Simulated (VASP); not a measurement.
# LaGe (Fd-3m) in VASP: notebook, part 2 of 2

VASP 6.6.1. The steps go on from the part before.

### 4 Single point, PBE

This run uses another cell than the first one, of 24.75 Å³/atom.

File INCAR:

```
SYSTEM = LaGe
  PREC = Accurate
  ENCUT = 520
  EDIFF = 1E-7
  ISMEAR = 0
  SIGMA = 0.1
  LREAL = .False.
  LASPH = .True.
  NELM = 100
  ALGO = Normal
  ISIF = 2
  LWAVE = .False.
  LCHARG = .False.
  GGA = PE
  NBANDS = 33
```

File KPOINTS:

```
Automatic mesh
0
Gamma
  4 4 4
  0 0 0
```

File POSCAR:

```
LaGe
1.0
    0.0000000000      3.6718197000      3.6718197000
    3.6718197000      0.0000000000      3.6718197000
    3.6718197000      3.6718197000      0.0000000000
La Ge
2 2
Direct
    0.0000000000      0.0000000000      0.0000000000
    0.2500000000      0.2500000000      0.2500000000
    0.5000000000      0.5000000000      0.5000000000
    0.7500000000      0.7500000000      0.7500000000
```

Potentials or basis: VASP PAW PBE potentials, release 64 (La, Ge_d).

The run is started by

```sh
cat potpaw_PBE.64/La/POTCAR potpaw_PBE.64/Ge_d/POTCAR > POTCAR
mpirun -np 1 vasp_std > vasp.out
```

OUTCAR:

```text
SYSTEM = LaGe
   PREC = Accurate
   ENCUT = 520
   EDIFF = 1E-7
   ISMEAR = 0
   LREAL = .False.
   LASPH = .True.
   NELM = 100
   ISIF = 2
   GGA = PE

 ion  position               nearest neighbor table
   1  0.000  0.000  0.000-   4 3.18   4 3.18   4 3.18   2 3.18   4 3.18   2 3.18   2 3.18   2 3.18

   2  0.250  0.250  0.250-   1 3.18   1 3.18   1 3.18   1 3.18   3 3.18   3 3.18   3 3.18   3 3.18

   3  0.500  0.500  0.500-   2 3.18   2 3.18   2 3.18   2 3.18
   4  0.750  0.750  0.750-   1 3.18   1 3.18   1 3.18   1 3.18

  LATTYP: Found a face centered cubic cell.
 ALAT       =     7.3436394000

  Lattice vectors:

 A1 = (   0.0000000000,   3.6718197000,   3.6718197000)
 A2 = (   3.6718197000,   0.0000000000,   3.6718197000)
 A3 = (   3.6718197000,   3.6718197000,   0.0000000000)

Analysis of symmetry for initial positions (statically):
=====================================================================
 Subroutine PRICEL returns:
 Original cell was already a primitive cell.

 Routine SETGRP: Setting up the symmetry group for a
 face centered cubic supercell.

 Subroutine GETGRP returns: Found 48 space group operations
 (whereof 24 operations were pure point group operations)
 out of a pool of 48 trial point group operations.

The static configuration has the point symmetry T_d .
 The point group associated with its full space group is O_h .

Analysis of symmetry for dynamics (positions and initial velocities):
=====================================================================
 Subroutine PRICEL returns:
 Original cell was already a primitive cell.

 Routine SETGRP: Setting up the symmetry group for a
 face centered cubic supercell.

 Subroutine GETGRP returns: Found 48 space group operations
 (whereof 24 operations were pure point group operations)
 out of a pool of 48 trial point group operations.

[... 105 lines left out ...]
   IALGO  =     38    algorithm
   IMIX   =      4    mixing-type and parameters
     AMIX     =   0.40;   BMIX     =  1.00
     AMIX_MAG =   1.60;   BMIX_MAG =  1.00
  volume/ion in A,a.u.               =      24.75       167.04
  Fermi-wavevector in a.u.,A,eV,Ry     =   1.303687  2.463612 23.124475  1.699601
  Thomas-Fermi vector in A             =   2.434673
   LORBIT       =      0    0 simple, 1 ext, 2 COOP (PROOUT), +10 PAW based schemes
   GGA     = PE    functional components
   LHFCALC =     F    Hartree Fock is set to
   AEXX    =    0.0000 exact exchange contribution
   IVDW    =     0    specifies the selected vdW correction
   LEPSILON=     F    determine dielectric tensor
   LRPA    =     F    only Hartree local field effects (RPA)
 non-spin polarized calculation
 Gauss-broadening in eV      SIGMA  =   0.10
  energy-cutoff  :      520.00
  volume of cell :       99.01
 maximum number of plane-waves:      2698
 NGX is ok and might be reduce to    40
   NGX = 19   NGY = 19   NGZ = 19

 number of electron      49.9999973 magnetization

 Free energy of the ion-electron system (eV)
  ---------------------------------------------------
  ext. energy  EPLUGINS =         0.00000000
  ---------------------------------------------------
  free energy    TOTEN  =       -19.39024655 eV

  energy without entropy =      -19.36549254  energy(sigma->0) =      -19.37786955

 E-fermi :   8.3478     XC(G=0): -10.7077

 val. band max:        8.3289842239   @ k =  -0.2500   0.2500   0.0000
 cond. band min:       8.4225466967   @ k =   0.2500   0.0000   0.0000
 fundamental gap:      0.0935624728
 Fermi energy:         8.3478436586

 k-point     1 :       0.0000    0.0000    0.0000
  band No.  band energies     occupation
      1     -24.4452      2.00000
      2     -23.7153      2.00000
      3     -15.5610      2.00000
      4     -15.5610      2.00000
      5     -15.5610      2.00000
      6     -15.5526      2.00000
[... 277 lines left out ...]
     32      10.0139      0.00000
     33      10.5914      0.00000

------------------------ aborting loop because EDIFF is reached ----------------------------------------

  FORCE on cell =-STRESS in cart. coord.  units (eV):
  Direction    XX          YY          ZZ          XY          YZ          ZX
  --------------------------------------------------------------------------------------
  -------------------------------------------------------------------------------------
  Total        1.1303142      1.1303142      1.1303142      0.0000000      0.0000000      0.0000000
  in kB       18.2909268     18.2909268     18.2909268      0.0000000      0.0000000      0.0000000
  external PRESSURE =      18.2909268 kB  Pullay stress =       0.0000000 kB

 VOLUME and BASIS-vectors are now :
 -----------------------------------------------------------------------------
  energy-cutoff  :      520.00
  volume of cell :       99.01
      direct lattice vectors                 reciprocal lattice vectors
     0.000000000  3.671819700  3.671819700    -0.136172264  0.136172264  0.136172264
     3.671819700  0.000000000  3.671819700     0.136172264 -0.136172264  0.136172264
     3.671819700  3.671819700  0.000000000     0.136172264  0.136172264 -0.136172264

 POSITION                                       TOTAL-FORCE (eV/Angst)
 -----------------------------------------------------------------------------------
      0.00000      0.00000      0.00000        -0.000000      0.000000      0.000000
      1.83591      1.83591      1.83591        -0.000000      0.000000      0.000000
      3.67182      3.67182      3.67182        -0.000000     -0.000000     -0.000000
      5.50773      5.50773      5.50773         0.000000      0.000000      0.000000
 -----------------------------------------------------------------------------------
    total drift:                               -0.000000     -0.000000      0.000000

  FREE ENERGIE OF THE ION-ELECTRON SYSTEM (eV)
  ---------------------------------------------------
  free  energy   TOTEN  =       -19.3902465547 eV

  energy  without entropy=      -19.3654925428  energy(sigma->0) =      -19.37786955
```

It took 98 s on 1 thread of Intel Xeon Platinum 8259CL at 2.50GHz (Skylake/Cascade Lake), shared host; peak memory 0.24 GiB.

Results:

```yaml
Free_energy: -19.3902 eV
Pressure: 1.8 GPa
Band_gap_on_the_k_mesh: zero (bands 25 and 26 overlap by 1.20 eV)
```

Caveat: the k points lie up to 0.37 Å⁻¹ apart, so energies, pressures and gaps hold an error of the mesh; spin-orbit coupling is left out, which moves the levels of the heavy elements.

### 5 The runs side by side

```tsv
task	cell	k mesh	cutoff (eV)	gap on the mesh (eV)	pressure (GPa)
single point	a = 5.244 Å, angles 60.0°, 4 atoms	12 × 12 × 12	520	none	0.0
relaxation of cell and atoms	relaxed from a = 5.193 Å, angles 60.0°, 4 atoms	12 × 12 × 12	600	none	0.0
single point	a = 5.193 Å, angles 60.0°, 4 atoms	4 × 4 × 4	520	none	1.8
```

Alike in all rows: level PBE; potentials or basis VASP PAW PBE potentials, release 64 (La, Ge_d); no spin polarisation; smearing gaussian 0.1 eV.

Caveats: some runs use coarse meshes; spin-orbit coupling is left out, which moves the levels of the heavy elements.

Total energies depend on the potentials used, so only differences within one code and one set of settings carry meaning.
